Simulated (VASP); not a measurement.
VASP ran on this input.

KPOINTS:
```
Automatic mesh
0
Gamma
7 7 4
0 0 0
```

INCAR:
```
SYSTEM = MnSb
PREC = Accurate
ENCUT = 400
EDIFF = 1E-6
NELM = 100
ALGO = Normal
LREAL = .FALSE.
LASPH = .TRUE.
ISMEAR = 1
SIGMA = 0.1
GGA = PE
LMAXMIX = 4
ISPIN = 2
MAGMOM = 3.6 3.6 0.0 0.0
LORBIT = 10
LWAVE = .FALSE.
LCHARG = .FALSE.
ISIF = 2
IBRION = 0
NSW = 3
TEBEG = 300
```

### POSCAR
```
MnSb
1
    2.0650000000    -3.5766850000     0.0000000000
    2.0650000000     3.5766850000     0.0000000000
    0.0000000000     0.0000000000     5.7900000000
Mn Sb
2 2
Direct
  0.0000000000   0.0000000000   0.5000000000
  0.0000000000   0.0000000000   0.0000000000
  0.3333330000   0.6666670000   0.2500000000
  0.6666670000   0.3333330000   0.7500000000
```

POTCAR, in this order: Mn_pv Sb (PBE.64 set). Program: vasp_std.

The resulting files:

**standard output**
```
 POSCAR found type information on POSCAR MnSb
 POSCAR found :  2 types and       4 ions
 Reading from existing POTCAR

 -----------------------------------------------------------------------------
|                                                                             |
|     EEEEEEE  RRRRRR   RRRRRR   OOOOOOO  RRRRRR      ###     ###     ###     |
|     E        R     R  R     R  O     O  R     R     ###     ###     ###     |
|     E        R     R  R     R  O     O  R     R     ###     ###     ###     |
|     EEEEE    RRRRRR   RRRRRR   O     O  RRRRRR       #       #       #      |
|     E        R   R    R   R    O     O  R   R                               |
|     E        R    R   R    R   O     O  R    R      ###     ###     ###     |
|     EEEEEEE  R     R  R     R  OOOOOOO  R     R     ###     ###     ###     |
|                                                                             |
|     Fatal error! IBRION=0, but no entry for POTIM on file INCAR. MUST       |
|     be specified!                                                           |
|                                                                             |
|       ---->  I REFUSE TO CONTINUE WITH THIS SICK JOB ... BYE!!! <----       |
|                                                                             |
 -----------------------------------------------------------------------------
```

**Question.** From input and log, find the fault in this run and mend it.

**Answer.** The cause: molecular dynamics (IBRION = 0) was asked for without POTIM. VASP stops with an error: Fatal error! IBRION=0, but no entry for POTIM on file INCAR. MUST be specified! ----> I REFUSE TO CONTINUE WITH THIS SICK JOB ... BYE!!! <---- To mend it, set POTIM to the time step in fs (1 to 2 fs suits most solids). The plain static run on this cell (PBE GGA, plane waves, VASP's PBE PAW potentials (set 64)) converges, and its OSZICAR ends with
```
   1 F= -.26333063E+02 E0= -.26332685E+02  d E =-.113514E-02  mag=     6.5796
```

The compound is MnSb in the NiAs type structure. The cell was not relaxed at this level.
